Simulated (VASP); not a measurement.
# HfZnO3 (Pm-3m) in VASP: single point with r2SCAN+rVV10

Aim: the single point of HfZnO3 with r2SCAN+rVV10.

All numbers are computed with VASP 6.6.1; they aren't measurements. Logs are shortened: lines on timing, memory, paths and dates and some standing lists are left out, and cuts for length are marked.

### 1 The cell of the first run

The structure is cubic, space group Pm-3m (No. 221). The conventional cell has a = 4.040 Å, b = 4.040 Å, c = 4.040 Å, α = 90.00°, β = 90.00°, γ = 90.00°. Zn (site symmetry m-3m) has 12 O at 2.86 Å and 8 Hf at 3.50 Å within 3.8 Å. Hf (site symmetry m-3m) has 6 O at 2.02 Å within 2.7 Å. O (site symmetry 4/mmm) has 2 Hf at 2.02 Å within 2.7 Å.

### 2 Single point, r2SCAN+rVV10

File POSCAR:

```
HfZnO3
1.0
    4.0403814094      0.0000000000      0.0000000000
    0.0000000000      4.0403814094      0.0000000000
    0.0000000000      0.0000000000      4.0403814094
Zn Hf O
1 1 3
Direct
    0.0000000000      0.0000000000      0.0000000000
    0.5000000000      0.5000000000      0.5000000000
    0.5000000000      0.5000000000      0.0000000000
    0.5000000000      0.0000000000      0.5000000000
    0.0000000000      0.5000000000      0.5000000000
```

File INCAR.step1:

```
SYSTEM = HfZnO3
ALGO = Normal
EDIFF = 1E-4
ENCUT = 520
GGA = PE
ISMEAR = -1
LASPH = .True.
LCHARG = .False.
LREAL = .False.
LWAVE = .True.
NBANDS = 28
NELM = 60
PREC = Accurate
SIGMA = 0.03
```

File INCAR.step2:

```
SYSTEM = HfZnO3
ALGO = Normal
BPARAM = 11.95
CPARAM = 0.0093
EDIFF = 1E-7
ENCUT = 520
ISIF = 2
ISMEAR = -1
ISTART = 1
IVDW_NL = 2
LASPH = .True.
LCHARG = .False.
LMIXTAU = .True.
LREAL = .False.
LUSE_VDW = .True.
LWAVE = .False.
METAGGA = R2SCAN
NBANDS = 28
NELM = 60
PREC = Accurate
SIGMA = 0.03
```

File KPOINTS:

```
k-points
0
Gamma
  8 8 8
  0 0 0
```

Potentials or basis: VASP PAW PBE potentials, release 64 (Zn, Hf_pv, O).

Launch:

```
$ cat potpaw_PBE.64/Zn/POTCAR potpaw_PBE.64/Hf_pv/POTCAR potpaw_PBE.64/O/POTCAR > POTCAR
$ cp INCAR.step1 INCAR
$ mpirun -np 1 vasp_std > vasp.out
$ cp INCAR.step2 INCAR
$ mpirun -np 1 vasp_std > vasp.out
```

OUTCAR:

```text
SYSTEM = HfZnO3
   BPARAM = 11.95
   EDIFF = 1E-7
   ENCUT = 520
   ISIF = 2
   ISMEAR = -1
   ISTART = 1
   IVDW_NL = 2
   LASPH = .True.
   LREAL = .False.
   METAGGA = R2SCAN
   NELM = 60
   PREC = Accurate

 ion  position               nearest neighbor table
   1  0.000  0.000  0.000-
   2  0.500  0.500  0.500-   3 2.02   4 2.02   5 2.02   3 2.02   4 2.02   5 2.02
   3  0.500  0.500  0.000-   2 2.02   2 2.02
   4  0.500  0.000  0.500-   2 2.02   2 2.02
   5  0.000  0.500  0.500-   2 2.02   2 2.02

  LATTYP: Found a simple cubic cell.
 ALAT       =     4.0403814094

  Lattice vectors:

 A1 = (   4.0403814094,   0.0000000000,   0.0000000000)
 A2 = (   0.0000000000,   4.0403814094,   0.0000000000)
 A3 = (   0.0000000000,   0.0000000000,   4.0403814094)

Analysis of symmetry for initial positions (statically):
=====================================================================
 Subroutine PRICEL returns:
 Original cell was already a primitive cell.

 Routine SETGRP: Setting up the symmetry group for a
 simple cubic supercell.

 Subroutine GETGRP returns: Found 48 space group operations
 (whereof 48 operations were pure point group operations)
 out of a pool of 48 trial point group operations.

The static configuration has the point symmetry O_h .

Analysis of symmetry for dynamics (positions and initial velocities):
=====================================================================
 Subroutine PRICEL returns:
 Original cell was already a primitive cell.

 Routine SETGRP: Setting up the symmetry group for a
 simple cubic supercell.

 Subroutine GETGRP returns: Found 48 space group operations
 (whereof 48 operations were pure point group operations)
 out of a pool of 48 trial point group operations.

The dynamic configuration has the point symmetry O_h .

 Subroutine INISYM returns: Found 48 space group operations
 (whereof 48 operations are pure point group operations),
 and found     1 'primitive' translations

----------------------------------------------------------------------------------------

                                     Primitive cell

  volume of cell :      65.9579

  direct lattice vectors                    reciprocal lattice vectors
     4.040381409  0.000000000  0.000000000     0.247501386  0.000000000  0.000000000
     0.000000000  4.040381409  0.000000000     0.000000000  0.247501386  0.000000000
     0.000000000  0.000000000  4.040381409     0.000000000  0.000000000  0.247501386

  length of vectors
     4.040381409  4.040381409  4.040381409     0.247501386  0.247501386  0.247501386

  position of ions in fractional coordinates (direct lattice)
     0.000000000  0.000000000  0.000000000
     0.500000000  0.500000000  0.500000000
     0.500000000  0.500000000  0.000000000
     0.500000000  0.000000000  0.500000000
     0.000000000  0.500000000  0.500000000

  ion indices of the primitive-cell ions
   primitive index   ion index
                 1           1
                 2           2
                 3           3
                 4           4
                 5           5

----------------------------------------------------------------------------------------

 KPOINTS: k-points

Automatic generation of k-mesh.
 Grid dimensions read from file:
 generate k-points for:    8    8    8

 Generating k-lattice:

  Cartesian coordinates                     Fractional coordinates (reciprocal lattice)
     0.030937673  0.000000000  0.000000000     0.125000000  0.000000000  0.000000000
     0.000000000  0.030937673  0.000000000     0.000000000  0.125000000  0.000000000
     0.000000000  0.000000000  0.030937673     0.000000000  0.000000000  0.125000000

  Length of vectors
     0.030937673  0.030937673  0.030937673

  Shift w.r.t. Gamma in fractional coordinates (k-lattice)
     0.000000000  0.000000000  0.000000000

 Subroutine IBZKPT returns following result:
 ===========================================

 Found     35 irreducible k-points:

 Following reciprocal coordinates:
            Coordinates               Weight
  0.000000  0.000000  0.000000      1.000000
  0.125000  0.000000  0.000000      6.000000
  0.250000  0.000000  0.000000      6.000000
  0.375000  0.000000  0.000000      6.000000
  0.500000  0.000000  0.000000      3.000000
  0.125000  0.125000  0.000000     12.000000
[... 16 lines left out ...]
  0.375000  0.375000  0.125000     24.000000
  0.500000  0.375000  0.125000     24.000000
 [... further k-points ...]
   k-points           NKPTS =     35   k-points in BZ     NKDIM =     35   number of bands    NBANDS=     28
   number of dos      NEDOS =    301   number of ions     NIONS =      5
   total plane-waves  NPLWV =  27000
   dimension x,y,z NGX =    30 NGY =   30 NGZ =   30
   dimension x,y,z NGXF=    60 NGYF=   60 NGZF=   60
   ions per type =               1   1   3
   NGX,Y,Z   is equivalent  to a cutoff of  12.34, 12.34, 12.34 a.u.
   NGXF,Y,Z  is equivalent  to a cutoff of  24.69, 24.69, 24.69 a.u.
 SYSTEM =  HfZnO3
   PREC   = accura    normal or accurate (medium, high low for compatibility)
   ISTART =      1    job   : 0-new  1-cont  2-samecut
   ICHARG =      0    charge: 1-file 2-atom 10-const
   ISPIN  =      1    spin polarized calculation?
   LNONCOLLINEAR =      F non collinear calculations
   LSORBIT =      F    spin-orbit coupling
   LASPH  =      T    aspherical Exc in radial PAW
   ENCUT  =  520.0 eV  38.22 Ry    6.18 a.u.   7.51  7.51  7.51*2*pi/ulx,y,z
   NELM   =     60;   NELMIN=  2; NELMDL=  0     # of ELM steps
   EDIFF  = 0.1E-06   stopping-criterion for ELM
   LREAL  =      F    real-space projection
   EDIFFG = 0.1E-05   stopping-criterion for IOM
   NSW    =      0    number of steps for IOM
   IBRION =     -1    ionic relax: 0-MD 1-quasi-New 2-CG
   NFREE  =      0    steps in history (QN), initial steepest desc. (CG)
   ISIF   =      2    stress and relaxation
   ISYM   =      2    0-nonsym 1-usesym 2-fastsym
   POTIM  = 0.5000    time-step for ionic-motion
   TEBEG  =    0.0;   TEEND  =   0.0 temperature during run
   PSTRESS=    0.0 pullay stress
   NELECT =      40.0000    total number of electrons
   NUPDOWN=      -1.0000    fix difference up-down
   EMIN   =  10.00;   EMAX   =-10.00  energy-range for DOS
   EFERMI =   0.00;   METHOD = LEGACY
   ISMEAR =    -1;   SIGMA  =   0.03  broadening in eV -4-tet -1-fermi 0-gaus
   EFERMI_NEDOS =   21; number of points for ismear=-14 and -15
   IALGO  =     38    algorithm
   IMIX   =      4    mixing-type and parameters
     AMIX     =   0.40;   BMIX     =  1.00
     AMIX_MAG =   1.60;   BMIX_MAG =  1.00
  volume/ion in A,a.u.               =      13.19        89.02
  Fermi-wavevector in a.u.,A,eV,Ry     =   1.385710  2.618613 26.125815  1.920193
  Thomas-Fermi vector in A             =   2.510095
   LORBIT       =      0    0 simple, 1 ext, 2 COOP (PROOUT), +10 PAW based schemes
   METAGGA = R2SCAN    functional components
   LHFCALC =     F    Hartree Fock is set to
   AEXX    =    0.0000 exact exchange contribution
   IVDW_NL    =     2    kernel type
   BPARAM     =11.9500
   IVDW    =     0    specifies the selected vdW correction
   LEPSILON=     F    determine dielectric tensor
   LRPA    =     F    only Hartree local field effects (RPA)
 non-spin polarized calculation
  energy-cutoff  :      520.00
  volume of cell :       65.96
 maximum number of plane-waves:      1800
   NGX = 15   NGY = 15   NGZ = 15

 number of electron      40.0000006 magnetization

 Free energy of the ion-electron system (eV)
  ---------------------------------------------------
  ext. energy  EPLUGINS =         0.00000000
  ---------------------------------------------------
  free energy    TOTEN  =       -82.03733524 eV

  energy without entropy =      -82.03497079  energy(sigma->0) =      -82.03615302

 E-fermi :   1.3068     XC(G=0): -11.3458

 val. band max:        1.3062061387   @ k =   0.5000   0.5000   0.5000
 cond. band min:       1.5789574380   @ k =   0.5000   0.5000   0.3750
 fundamental gap:      0.2727512993
 Fermi energy:         1.3068437270

 k-point     1 :       0.0000    0.0000    0.0000
  band No.  band energies     occupation
      1     -28.0467      2.00000
      2     -28.0467      2.00000
      3     -28.0467      2.00000
      4     -16.9903      2.00000
      5     -16.2427      2.00000
      6     -16.2427      2.00000
[... 20 lines left out ...]
     27      10.6505      0.00000
     28      11.1256      0.00000

 k-point     2 :       0.1250    0.0000    0.0000
  band No.  band energies     occupation
      1     -28.0811      2.00000
      2     -28.0458      2.00000
      3     -28.0458      2.00000
      4     -16.9179      2.00000
      5     -16.2395      2.00000
      6     -16.1407      2.00000
[... 20 lines left out ...]
     27      10.5802      0.00000
     28      11.1846      0.00000

 k-point     3 :       0.2500    0.0000    0.0000
  band No.  band energies     occupation
      1     -28.1621      2.00000
      2     -28.0436      2.00000
      3     -28.0436      2.00000
      4     -16.7976      2.00000
      5     -16.2312      2.00000
      6     -15.8203      2.00000
[... 20 lines left out ...]
     27      10.4743      0.00000
     28      11.2841      0.00000

 k-point     4 :       0.3750    0.0000    0.0000
  band No.  band energies     occupation
      1     -28.2407      2.00000
      2     -28.0414      2.00000
      3     -28.0414      2.00000
      4     -16.7261      2.00000
      5     -16.2229      2.00000
      6     -15.4161      2.00000
[... 578 lines left out ...]
     27      10.1699      0.00000
     28      12.7165      0.00000

 k-point    23 :       0.3750    0.3750    0.1250
  band No.  band energies     occupation
      1     -28.2337      2.00000
      2     -28.2329      2.00000
      3     -28.0702      2.00000
      4     -16.3007      2.00000
      5     -15.4202      2.00000
      6     -15.3543      2.00000
[... 20 lines left out ...]
     27      10.0560      0.00000
     28      12.7830      0.00000

 k-point    24 :       0.5000    0.3750    0.1250
  band No.  band energies     occupation
      1     -28.2649      2.00000
      2     -28.2322      2.00000
      3     -28.0692      2.00000
      4     -16.2869      2.00000
      5     -15.3825      2.00000
      6     -15.1911      2.00000
[... 20 lines left out ...]
     27      10.3686      0.00000
     28      12.7009      0.00000

 [... further k-points ...]

------------------------ aborting loop because EDIFF is reached ----------------------------------------

  FORCE on cell =-STRESS in cart. coord.  units (eV):
  Direction    XX          YY          ZZ          XY          YZ          ZX
  --------------------------------------------------------------------------------------
  -------------------------------------------------------------------------------------
  Total       -0.7081653     -0.7081653     -0.7081653     -0.0000000     -0.0000000      0.0000000
  in kB      -17.2019686    -17.2019686    -17.2019686     -0.0000000     -0.0000000      0.0000000
  external PRESSURE =     -17.2019686 kB  Pullay stress =       0.0000000 kB

 VOLUME and BASIS-vectors are now :
 -----------------------------------------------------------------------------
  energy-cutoff  :      520.00
  volume of cell :       65.96
      direct lattice vectors                 reciprocal lattice vectors
     4.040381409  0.000000000  0.000000000     0.247501386  0.000000000  0.000000000
     0.000000000  4.040381409  0.000000000     0.000000000  0.247501386  0.000000000
     0.000000000  0.000000000  4.040381409     0.000000000  0.000000000  0.247501386

 POSITION                                       TOTAL-FORCE (eV/Angst)
 -----------------------------------------------------------------------------------
      0.00000      0.00000      0.00000         0.000000      0.000000      0.000000
      2.02019      2.02019      2.02019         0.000000      0.000000      0.000000
      2.02019      2.02019      0.00000         0.000000      0.000000      0.000000
      2.02019      0.00000      2.02019         0.000000      0.000000      0.000000
      0.00000      2.02019      2.02019         0.000000      0.000000      0.000000
 -----------------------------------------------------------------------------------
    total drift:                                0.000000      0.000000     -0.000000

  FREE ENERGIE OF THE ION-ELECTRON SYSTEM (eV)
  ---------------------------------------------------
  free  energy   TOTEN  =       -82.0373352431 eV

  energy  without entropy=      -82.0349707888  energy(sigma->0) =      -82.03615302
```

Wall time 3.2 min (1 thread of Intel Xeon Platinum 8488C (Sapphire Rapids), shared host); peak memory 0.33 GiB.

Results:

- Free energy: -82.0373 eV
- Pressure: -1.7 GPa
- Band gap on the k mesh: zero (bands 20 and 21 overlap by 0.47 eV)

Caveat: the PAW data sets were made with another functional, which shifts forces and pressure a little; spin-orbit coupling is left out, which moves the levels of the heavy elements.

The gap in the log of VASP goes by the Fermi energy; the results here count the filled bands.